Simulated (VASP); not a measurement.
# NdTe (P-6m2) in VASP: single point with LDA+U

Aim: the single point of NdTe with LDA+U.

All numbers are computed with VASP 6.6.1; they aren't measurements. Logs are shortened: lines on timing, memory, paths and dates and some standing lists are left out, and cuts for length are marked.

### Step 1. The cell of the first run

Symmetry: P-6m2, No. 187, hexagonal system. Conventional cell: a = 4.199 Å, b = 4.199 Å, c = 4.098 Å, α = 90.00°, β = 90.00°, γ = 120.00°. Nd (site symmetry -6m2) has 6 Te at 3.17 Å and 8 Nd at 4.10 to 4.20 Å within 4.2 Å. Within 4.2 Å of Te (site symmetry -6m2) lie 6 Nd at 3.17 Å and 8 Te at 4.10 to 4.20 Å.

### Step 2. Single point, LDA+U

Contents of INCAR:

```
SYSTEM = NdTe
PREC = Accurate
ENCUT = 520
EDIFF = 1E-6
ISMEAR = 0
SIGMA = 0.05
LREAL = .FALSE.
LASPH = .TRUE.
NELM = 150
ALGO = Normal
ISIF = 2
LWAVE = .FALSE.
LCHARG = .FALSE.
LMAXMIX = 6
LDAU = .TRUE.
LDAUTYPE = 2
LDAUL = 3 -1
LDAUU = 3 0
LDAUJ = 0 0
LDAUPRINT = 1
GGA = CA
NBANDS = 17
```

Contents of KPOINTS:

```
Automatic mesh
0
G
  5 5 5
  0 0 0
```

Contents of POSCAR:

```
NdTe
1.0
    4.1985601200      0.0000000000      0.0000000000
   -2.0992800600      3.6360597300      0.0000000000
    0.0000000000      0.0000000000      4.0975866700
Nd Te
1 1
Direct
    0.0000000000      0.0000000000      0.0000000000
    0.6666666667      0.3333333333      0.5000000000
```

Potentials or basis: VASP PAW PBE potentials, release 64 (Nd, Te).

Run with:

```sh
> cat potpaw_PBE.64/Nd/POTCAR potpaw_PBE.64/Te/POTCAR > POTCAR
> mpirun -np 1 vasp_std > vasp.out
```

OUTCAR:

```text
SYSTEM = NdTe
   PREC = Accurate
   ENCUT = 520
   EDIFF = 1E-6
   ISMEAR = 0
   LREAL = .FALSE.
   LASPH = .TRUE.
   NELM = 150
   ISIF = 2
   GGA = CA

 ion  position               nearest neighbor table
   1  0.000  0.000  0.000-   2 3.17   2 3.17   2 3.17   2 3.17   2 3.17   2 3.17
   2  0.667  0.333  0.500-   1 3.17   1 3.17   1 3.17   1 3.17   1 3.17   1 3.17

  LATTYP: Found a hexagonal cell.
 ALAT       =     4.1985601200
 C/A-ratio  =     0.9759504575

  Lattice vectors:

 A1 = (   4.1985601200,   0.0000000000,   0.0000000000)
 A2 = (  -2.0992800600,   3.6360597300,   0.0000000000)
 A3 = (   0.0000000000,   0.0000000000,   4.0975866700)

Analysis of symmetry for initial positions (statically):
=====================================================================
 Subroutine PRICEL returns:
 Original cell was already a primitive cell.

 Routine SETGRP: Setting up the symmetry group for a
 hexagonal supercell.

 Subroutine GETGRP returns: Found 12 space group operations
 (whereof 12 operations were pure point group operations)
 out of a pool of 24 trial point group operations.

The static configuration has the point symmetry D_3h.

Analysis of symmetry for dynamics (positions and initial velocities):
=====================================================================
 Subroutine PRICEL returns:
 Original cell was already a primitive cell.

 Routine SETGRP: Setting up the symmetry group for a
 hexagonal supercell.

 Subroutine GETGRP returns: Found 12 space group operations
 (whereof 12 operations were pure point group operations)
 out of a pool of 24 trial point group operations.

The dynamic configuration has the point symmetry D_3h.

 Subroutine INISYM returns: Found 12 space group operations
 (whereof 12 operations are pure point group operations),
 and found     1 'primitive' translations

----------------------------------------------------------------------------------------

                                     Primitive cell

  volume of cell :      62.5546

  direct lattice vectors                    reciprocal lattice vectors
     4.198560120  0.000000000  0.000000000     0.238176892  0.137511492  0.000000000
    -2.099280060  3.636059730  0.000000000     0.000000000  0.275022985  0.000000000
     0.000000000  0.000000000  4.097586670     0.000000000  0.000000000  0.244046089

  length of vectors
     4.198560120  4.198560126  4.097586670     0.275022985  0.275022985  0.244046089

  position of ions in fractional coordinates (direct lattice)
     0.000000000  0.000000000  0.000000000
     0.666666667  0.333333333  0.500000000

  ion indices of the primitive-cell ions
   primitive index   ion index
                 1           1
                 2           2

----------------------------------------------------------------------------------------

 KPOINTS: Automatic mesh

Automatic generation of k-mesh.
 Grid dimensions read from file:
 generate k-points for:    5    5    5

 Generating k-lattice:
[... 70 lines left out ...]
   IMIX   =      4    mixing-type and parameters
     AMIX     =   0.40;   BMIX     =  1.00
     AMIX_MAG =   1.60;   BMIX_MAG =  1.00
  volume/ion in A,a.u.               =      31.28       211.07
  Fermi-wavevector in a.u.,A,eV,Ry     =   1.119434  2.115423 17.049889  1.253131
  Thomas-Fermi vector in A             =   2.256073
   LORBIT       =      0    0 simple, 1 ext, 2 COOP (PROOUT), +10 PAW based schemes
 LDA+U is selected, type is set to LDAUTYPE =  2
   angular momentum for each species LDAUL =     3   -1
   U (eV)           for each species LDAUU =   3.0  0.0
   J (eV)           for each species LDAUJ =   0.0  0.0
   GGA     = CA    functional components
   LHFCALC =     F    Hartree Fock is set to
   AEXX    =    0.0000 exact exchange contribution
   IVDW    =     0    specifies the selected vdW correction
   LEPSILON=     F    determine dielectric tensor
   LRPA    =     F    only Hartree local field effects (RPA)
 non-spin polarized calculation
 Gauss-broadening in eV      SIGMA  =   0.05
  energy-cutoff  :      520.00
  volume of cell :       62.55
 maximum number of plane-waves:      1702
 NGX is ok and might be reduce to    32
   NGX = 15   NGY = 15   NGZ = 15

atom =   1  type =  1  l = 3

 onsite density matrix

spin component  1

  0.0018  0.0000  0.0000  0.0000  0.0000  0.0000 -0.0000
  0.0000  0.0076  0.0000 -0.0000  0.0000 -0.0000  0.0000
  0.0000  0.0000  0.0042 -0.0000 -0.0000 -0.0000  0.0000
  0.0000 -0.0000 -0.0000  0.9082  0.0000  0.0000  0.0000
  0.0000  0.0000 -0.0000  0.0000  0.0042 -0.0000  0.0000
  0.0000 -0.0000 -0.0000  0.0000 -0.0000  0.0076  0.0000
 -0.0000  0.0000  0.0000  0.0000  0.0000  0.0000  0.7439

spin component  2

  0.0018  0.0000  0.0000  0.0000  0.0000  0.0000 -0.0000
  0.0000  0.0076  0.0000 -0.0000  0.0000 -0.0000  0.0000
  0.0000  0.0000  0.0042 -0.0000 -0.0000 -0.0000  0.0000
  0.0000 -0.0000 -0.0000  0.9082  0.0000  0.0000  0.0000
  0.0000  0.0000 -0.0000  0.0000  0.0042 -0.0000  0.0000
  0.0000 -0.0000 -0.0000  0.0000 -0.0000  0.0076  0.0000
 -0.0000  0.0000  0.0000  0.0000  0.0000  0.0000  0.7439

 occupancies and eigenvectors

  o =  0.0018  v =  1.0000 -0.0000 -0.0000  0.0000 -0.0000 -0.0000  0.0000  0.0000  0.0000  0.0000  0.0000  0.0000  0.0000  0.0000      0.0000  0.0000  0.0000  0.0000  0.0000  0.0000  0.0000  0.0000  0.0000  0.0000  0.0000  0.0000  0.0000  0.0000
  o =  0.0018  v =  0.0000  0.0000  0.0000  0.0000  0.0000  0.0000  0.0000  1.0000 -0.0000 -0.0000  0.0000 -0.0000 -0.0000  0.0000      0.0000  0.0000  0.0000  0.0000  0.0000  0.0000  0.0000  0.0000  0.0000  0.0000  0.0000  0.0000  0.0000  0.0000
  o =  0.0042  v = -0.0000  0.0000 -0.0000  0.0000 -1.0000  0.0000  0.0000  0.0000  0.0000  0.0000  0.0000  0.0000  0.0000  0.0000      0.0000  0.0000  0.0000  0.0000  0.0000  0.0000  0.0000  0.0000  0.0000  0.0000  0.0000  0.0000  0.0000  0.0000
  o =  0.0042  v =  0.0000  0.0000  0.0000  0.0000  0.0000  0.0000  0.0000 -0.0000  0.0000 -0.0000 -0.0000 -1.0000  0.0000  0.0000      0.0000  0.0000  0.0000  0.0000  0.0000  0.0000  0.0000  0.0000  0.0000  0.0000  0.0000  0.0000  0.0000  0.0000
  o =  0.0042  v = -0.0000  0.0000 -1.0000 -0.0000  0.0000 -0.0000  0.0000  0.0000  0.0000  0.0000  0.0000  0.0000  0.0000  0.0000      0.0000  0.0000  0.0000  0.0000  0.0000  0.0000  0.0000  0.0000  0.0000  0.0000  0.0000  0.0000  0.0000  0.0000
  o =  0.0042  v =  0.0000  0.0000  0.0000  0.0000  0.0000  0.0000  0.0000 -0.0000  0.0000 -1.0000 -0.0000  0.0000 -0.0000  0.0000      0.0000  0.0000  0.0000  0.0000  0.0000  0.0000  0.0000  0.0000  0.0000  0.0000  0.0000  0.0000  0.0000  0.0000
  o =  0.0076  v = -0.0000  0.9597  0.0000  0.0000 -0.0000 -0.2810  0.0000  0.0000  0.0000  0.0000  0.0000  0.0000  0.0000  0.0000      0.0000  0.0000  0.0000  0.0000  0.0000  0.0000  0.0000  0.0000  0.0000  0.0000  0.0000  0.0000  0.0000  0.0000
  o =  0.0076  v =  0.0000  0.2810  0.0000 -0.0000  0.0000  0.9597  0.0000  0.0000  0.0000  0.0000  0.0000  0.0000  0.0000  0.0000      0.0000  0.0000  0.0000  0.0000  0.0000  0.0000  0.0000  0.0000  0.0000  0.0000  0.0000  0.0000  0.0000  0.0000
  o =  0.0076  v =  0.0000  0.0000  0.0000  0.0000  0.0000  0.0000  0.0000  0.0000  0.0133 -0.0000 -0.0000  0.0000  0.9999 -0.0000      0.0000  0.0000  0.0000  0.0000  0.0000  0.0000  0.0000  0.0000  0.0000  0.0000  0.0000  0.0000  0.0000  0.0000
  o =  0.0076  v =  0.0000  0.0000  0.0000  0.0000  0.0000  0.0000  0.0000 -0.0000  0.9999  0.0000  0.0000  0.0000 -0.0133 -0.0000      0.0000  0.0000  0.0000  0.0000  0.0000  0.0000  0.0000  0.0000  0.0000  0.0000  0.0000  0.0000  0.0000  0.0000
  o =  0.7439  v =  0.0000  0.0000  0.0000  0.0000  0.0000  0.0000  0.0000 -0.0000 -0.0000  0.0000  0.0000  0.0000 -0.0000  1.0000      0.0000  0.0000  0.0000  0.0000  0.0000  0.0000  0.0000  0.0000  0.0000  0.0000  0.0000  0.0000  0.0000  0.0000
  o =  0.7439  v = -0.0000 -0.0000  0.0000 -0.0000  0.0000  0.0000  1.0000  0.0000  0.0000  0.0000  0.0000  0.0000  0.0000  0.0000      0.0000  0.0000  0.0000  0.0000  0.0000  0.0000  0.0000  0.0000  0.0000  0.0000  0.0000  0.0000  0.0000  0.0000
  o =  0.9082  v =  0.0000 -0.0000 -0.0000  1.0000  0.0000  0.0000  0.0000  0.0000  0.0000  0.0000  0.0000  0.0000  0.0000  0.0000      0.0000  0.0000  0.0000  0.0000  0.0000  0.0000  0.0000  0.0000  0.0000  0.0000  0.0000  0.0000  0.0000  0.0000
  o =  0.9082  v =  0.0000  0.0000  0.0000  0.0000  0.0000  0.0000  0.0000  0.0000  0.0000 -0.0000  1.0000 -0.0000  0.0000  0.0000      0.0000  0.0000  0.0000  0.0000  0.0000  0.0000  0.0000  0.0000  0.0000  0.0000  0.0000  0.0000  0.0000  0.0000

 number of electron      19.9999997 magnetization

 Free energy of the ion-electron system (eV)
  ---------------------------------------------------
  ext. energy  EPLUGINS =         0.00000000
  ---------------------------------------------------
  free energy    TOTEN  =        -9.95545069 eV

  energy without entropy =       -9.94596839  energy(sigma->0) =       -9.95070954

 E-fermi :   6.3696     XC(G=0): -10.0388

 val. band max:        6.3645834991   @ k =   0.2000  -0.0000   0.2000
 cond. band min:       6.3708431810   @ k =   0.4000  -0.0000   0.2000
 fundamental gap:      0.0062596819
 Fermi energy:         6.3695683357

 k-point     1 :       0.0000    0.0000    0.0000
  band No.  band energies     occupation
      1     -30.5101      2.00000
      2     -11.9435      2.00000
      3     -11.9435      2.00000
      4     -11.9115      2.00000
      5      -5.9047      2.00000
      6       4.0197      2.00000
[... 277 lines left out ...]
      4     -12.0528      2.00000
      5      -4.9863      2.00000
      6       1.9836      2.00000
[... 9 lines left out ...]
     16       8.4325      0.00000
     17       9.6827      0.00000

------------------------ aborting loop because EDIFF is reached ----------------------------------------

  FORCE on cell =-STRESS in cart. coord.  units (eV):
  Direction    XX          YY          ZZ          XY          YZ          ZX
  --------------------------------------------------------------------------------------
  -------------------------------------------------------------------------------------
  Total        0.0533052      0.0533052     -0.5786769     -0.0000000      0.0000000     -0.0000000
  in kB        1.3652756      1.3652757    -14.8213302     -0.0000000      0.0000000     -0.0000000
  external PRESSURE =      -4.0302596 kB  Pullay stress =       0.0000000 kB

 VOLUME and BASIS-vectors are now :
 -----------------------------------------------------------------------------
  energy-cutoff  :      520.00
  volume of cell :       62.55
      direct lattice vectors                 reciprocal lattice vectors
     4.198560120  0.000000000  0.000000000     0.238176892  0.137511492  0.000000000
    -2.099280060  3.636059730  0.000000000     0.000000000  0.275022985  0.000000000
     0.000000000  0.000000000  4.097586670     0.000000000  0.000000000  0.244046089

 POSITION                                       TOTAL-FORCE (eV/Angst)
 -----------------------------------------------------------------------------------
      0.00000      0.00000      0.00000        -0.000000      0.000000      0.000000
      2.09928      1.21202      2.04879         0.000000      0.000000      0.000000
 -----------------------------------------------------------------------------------
    total drift:                               -0.000000      0.000000      0.000000

  FREE ENERGIE OF THE ION-ELECTRON SYSTEM (eV)
  ---------------------------------------------------
  free  energy   TOTEN  =        -9.9554506896 eV

  energy  without entropy=       -9.9459683930  energy(sigma->0) =       -9.95070954
```

It took 51 s on 1 thread of Intel Xeon 6975P-C, shared host; peak memory 0.17 GiB.

Results:

- Free energy: -9.9555 eV
- Pressure: -0.4 GPa
- Band gap on the k mesh: zero (bands 10 and 11 overlap by 0.06 eV)

Eigenvalues of the final occupation matrices:
| site | spin | trace | eigenvalues |
| --- | --- | --- | --- |
| site 1 f | 1 | 1.68 | 0.00 0.00 0.00 0.01 0.01 0.74 0.91 |
| site 1 f | 2 | 1.68 | 0.00 0.00 0.00 0.01 0.01 0.74 0.91 |

Caveat: the PAW data sets were made with another functional, which shifts forces and pressure a little; spin-orbit coupling is left out, which moves the levels of the heavy elements; U without spin polarisation on a metal has little footing. Spin polarisation is off, so any magnetic state and its effect on volume and gap are missing.
